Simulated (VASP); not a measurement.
Output of a VASP run:

**OUTCAR**
```
 ion  position               nearest neighbor table
   1  0.331  0.339  0.001-   2 2.56   3 2.58   2 2.60   3 2.62   3 2.63   3 2.63   2 2.64   3 2.64
                             2 2.65   2 2.68
   2  0.666  0.655  0.997-   3 2.55   1 2.56   3 2.58   3 2.59   1 2.60   3 2.61   1 2.64   1 2.65
                             3 2.67   1 2.68
   3  0.003  0.007  0.002-   2 2.55   2 2.58   1 2.58   2 2.59   2 2.61   1 2.62   1 2.63   1 2.63
                             1 2.64   2 2.67
  LATTYP: Found a body centered tetragonal cell.
 ALAT       =     3.2147300000
 C/A-ratio  =     2.4269720941
 Subroutine PRICEL returns:
 Original cell was already a primitive cell.
 Subroutine GETGRP returns: Found  1 space group operations
The static configuration has the point symmetry C_1 .
The dynamic configuration has the point symmetry C_1 .
 Subroutine INISYM returns: Found  1 space group operations
 Subroutine IBZKPT returns following result:
 Found    500 irreducible k-points:

 Following reciprocal coordinates:
            Coordinates               Weight
  0.050000  0.050000  0.050000      2.000000
 -0.050000  0.150000 -0.050000      2.000000
  0.050000  0.050000 -0.150000      2.000000
  0.150000 -0.050000 -0.050000      2.000000
  0.150000  0.050000  0.050000      2.000000
 -0.050000  0.250000 -0.050000      2.000000
  0.050000  0.150000 -0.250000      2.000000
  0.250000 -0.050000 -0.150000      2.000000
 -0.150000 -0.050000  0.250000      2.000000
  0.050000 -0.250000  0.150000      2.000000
 -0.050000 -0.150000 -0.050000      2.000000
 -0.250000  0.050000  0.050000      2.000000
  0.250000  0.050000  0.050000      2.000000
 -0.050000  0.350000 -0.050000      2.000000
  0.050000  0.250000 -0.350000      2.000000
  0.350000 -0.050000 -0.250000      2.000000
 -0.250000 -0.050000  0.350000      2.000000
  0.050000 -0.350000  0.250000      2.000000
 -0.050000 -0.250000 -0.050000      2.000000
 -0.350000  0.050000  0.050000      2.000000
  0.350000  0.050000  0.050000      2.000000
 -0.050000  0.450000 -0.050000      2.000000
  0.050000  0.350000 -0.450000      2.000000
  0.450000 -0.050000 -0.350000      2.000000
 -0.350000 -0.050000  0.450000      2.000000
  0.050000 -0.450000  0.350000      2.000000
 -0.050000 -0.350000 -0.050000      2.000000
 -0.450000  0.050000  0.050000      2.000000
  0.450000  0.050000  0.050000      2.000000
 -0.050000 -0.450000 -0.050000      2.000000
  0.050000  0.450000  0.450000      2.000000
 -0.450000 -0.050000 -0.450000      2.000000
 -0.050000  0.050000  0.050000      2.000000
 -0.050000  0.050000 -0.050000      2.000000
  0.150000  0.150000  0.050000      2.000000
 -0.050000  0.350000 -0.150000      2.000000
  0.150000  0.150000 -0.350000      2.000000
  0.350000 -0.050000 -0.150000      2.000000
  0.250000  0.150000  0.050000      2.000000
 -0.050000  0.450000 -0.150000      2.000000
   k-points           NKPTS =    500   k-points in BZ     NKDIM =    500   number of bands    NBANDS=     15
   number of dos      NEDOS =    301   number of ions     NIONS =      3
   total plane-waves  NPLWV =  21952
   dimension x,y,z NGX =    28 NGY =   28 NGZ =   28
   dimension x,y,z NGXF=    56 NGYF=   56 NGZF=   56
   ions per type =               2   1
   PREC   = accura    normal or accurate (medium, high low for compatibility)
   ISTART =      0    job   : 0-new  1-cont  2-samecut
   ICHARG =      2    charge: 1-file 2-atom 10-const
   ISPIN  =      1    spin polarized calculation?
   LNONCOLLINEAR =      F non collinear calculations
   LSORBIT =      F    spin-orbit coupling
   INIWAV =      1    electr: 0-lowe 1-rand  2-diag
   ENCUT  =  300.0 eV  22.05 Ry    4.70 a.u.   6.38  6.38  6.38*2*pi/ulx,y,z
   NELM   =    100;   NELMIN=  2; NELMDL= -5     # of ELM steps
   EDIFF  = 0.1E-05   stopping-criterion for ELM
   LREAL  =      F    real-space projection
   NLSPLINE    = F    spline interpolate recip. space projectors
   LMAXMIX     =    6 max onsite mixed and CHGCAR
...
```

OSZICAR:
```
       N       E                     dE             d eps       ncg     rms          rms(c)
DAV:   1     0.885489402305E+02    0.88549E+02   -0.81986E+03 15101   0.101E+03
DAV:   2    -0.230145406197E+02   -0.11156E+03   -0.11007E+03 17856   0.278E+02
DAV:   3    -0.256048496004E+02   -0.25903E+01   -0.25445E+01 19767   0.403E+01
DAV:   4    -0.256219499893E+02   -0.17100E-01   -0.17091E-01 17520   0.371E+00
DAV:   5    -0.256221468715E+02   -0.19688E-03   -0.19688E-03 19879   0.375E-01    0.257E+01
DAV:   6    -0.248645770450E+02    0.75757E+00   -0.44795E+00 18115   0.157E+01    0.894E+00
DAV:   7    -0.247832140790E+02    0.81363E-01   -0.28877E-01 17051   0.320E+00    0.465E+00
DAV:   8    -0.247612141767E+02    0.22000E-01   -0.45214E-02 19893   0.187E+00    0.312E-01
DAV:   9    -0.247608019997E+02    0.41218E-03   -0.12853E-03 17618   0.287E-01    0.179E-01
DAV:  10    -0.247607264200E+02    0.75580E-04   -0.30318E-04 18962   0.170E-01    0.375E-02
DAV:  11    -0.247607217605E+02    0.46595E-05   -0.32350E-05 18724   0.451E-02    0.148E-02
DAV:  12    -0.247607216305E+02    0.13000E-06   -0.15886E-06 12572   0.948E-03
   1 F= -.24760722E+02 E0= -.24754623E+02  d E =-.247607E+02
       N       E                     dE             d eps       ncg     rms          rms(c)
DAV:   1    -0.247383423207E+02    0.22379E-01   -0.47852E+00 15749   0.388E+01    0.624E-01
DAV:   2    -0.247910399269E+02   -0.52698E-01   -0.57922E-01 15714   0.690E+00    0.262E-01
DAV:   3    -0.247897018694E+02    0.13381E-02   -0.68553E-03 20642   0.751E-01    0.149E-01
DAV:   4    -0.247894503378E+02    0.25153E-03   -0.17077E-03 16183   0.264E-01    0.485E-02
DAV:   5    -0.247894494965E+02    0.84128E-06   -0.18464E-04 18612   0.126E-01    0.292E-02
DAV:   6    -0.247894497222E+02   -0.22567E-06   -0.66884E-06 19396   0.238E-02
   2 F= -.24789450E+02 E0= -.24783033E+02  d E =-.287281E-01
       N       E                     dE             d eps       ncg     rms          rms(c)
DAV:   1    -0.247894459445E+02    0.35520E-05   -0.91025E-04 15931   0.535E-01    0.825E-03
DAV:   2    -0.247894553613E+02   -0.94169E-05   -0.10698E-04 16043   0.945E-02    0.368E-03
DAV:   3    -0.247894550033E+02    0.35800E-06   -0.15359E-06 16285   0.110E-02
   3 F= -.24789455E+02 E0= -.24783043E+02  d E =-.287334E-01
       N       E                     dE             d eps       ncg     rms          rms(c)
DAV:   1    -0.247903255549E+02   -0.87019E-03   -0.38597E-02 16218   0.267E+00    0.777E-02
DAV:   2    -0.247905615091E+02   -0.23595E-03   -0.27668E-03 18220   0.477E-01    0.311E-02
DAV:   3    -0.247905472613E+02    0.14248E-04   -0.50395E-05 19207   0.588E-02    0.142E-02
DAV:   4    -0.247905465922E+02    0.66905E-06   -0.95981E-06 18353   0.184E-02
   4 F= -.24790547E+02 E0= -.24784113E+02  d E =-.109159E-02
```

File OUTCAR:
```
------------------------ aborting loop because EDIFF is reached ----------------------------------------
  FORCE on cell =-STRESS in cart. coord.  units (eV):
  Direction    XX          YY          ZZ          XY          YZ          ZX
  --------------------------------------------------------------------------------------
  Total        0.7165544      0.7166932      1.2915607     -0.0007730     -0.0065546      0.0091124
  in kB       28.4768163     28.4823317     51.3283280     -0.0307205     -0.2604865      0.3621404
  external PRESSURE =      36.0958253 kB  Pullay stress =       0.0000000 kB
  volume of cell :       40.32
      direct lattice vectors                 reciprocal lattice vectors
    -1.607365000  1.607365000  3.901030000     0.000000000  0.311068115  0.128171278
     1.607365000 -1.607365000  3.901030000     0.311068115  0.000000000  0.128171278
     1.607365000  1.607365000 -3.901030000     0.311068115  0.311068115  0.000000000
 POSITION                                       TOTAL-FORCE (eV/Angst)
 -----------------------------------------------------------------------------------
      0.00319     -0.00234      2.60747        -0.037716      0.027730      0.001010
      1.60431      1.60953      1.29420         0.035366     -0.024910     -0.015226
     -0.00014      0.00017      7.80142         0.002350     -0.002820      0.014216
 -----------------------------------------------------------------------------------
    total drift:                               -0.000117     -0.000153      0.000716
  FREE ENERGIE OF THE ION-ELECTRON SYSTEM (eV)
  ---------------------------------------------------
  free  energy   TOTEN  =       -24.7905465922 eV

  energy  without entropy=      -24.7776794969  energy(sigma->0) =      -24.78411304

 reached required accuracy - stopping structural energy minimisation
```
(Selected blocks of OUTCAR.)

POSCAR:
```
Si2W
1
   -1.6073650000     1.6073650000     3.9010300000
    1.6073650000    -1.6073650000     3.9010300000
    1.6073650000     1.6073650000    -3.9010300000
Si W
2 1
Direct
  0.3305670000   0.3387550000   0.0008610000
  0.6661710000   0.6545080000  -0.0027140000
  0.0032620000   0.0067370000   0.0018530000
```

Q: Write an INCAR and KPOINTS that could have produced this output.

A: This is not unique; one that fits is the input of the run itself, PBE GGA, plane waves, VASP's PBE PAW potentials (set 64).

INCAR:
```
ALGO  =  Normal
EDIFF  =  1E-6
EDIFFG  =  -0.1
ENCUT  =  300
GGA  =  PE
IBRION  =  2
ISIF  =  2
ISMEAR  =  0
LASPH  =  T
LCHARG  =  F
LMAXMIX  =  6
LREAL  =  F
LWAVE  =  F
NELM  =  100
NSW  =  50
PREC  =  Accurate
SIGMA  =  0.272
SYSTEM  =  Si2W
```

### KPOINTS
```
Automatic mesh
0
Gamma
10 10 10
0.5 0.5 0.5
```

POTCAR, in this order: Si W_sv (PBE.64 set). Program: vasp_std.

At this cut-off the stress carries a Pulay error, which pulls relaxed volumes low.

The structure comes from a computed database's Si2W entry; how it stands against other phases isn't given here. In the starting cell atoms are displaced from their ideal sites. This run relaxes the ions in a fixed cell. The run is one of a series of settings (EDIFFG = -0.1, IBRION = 2, NSW = 50 against the base run), some of them coarse on purpose.
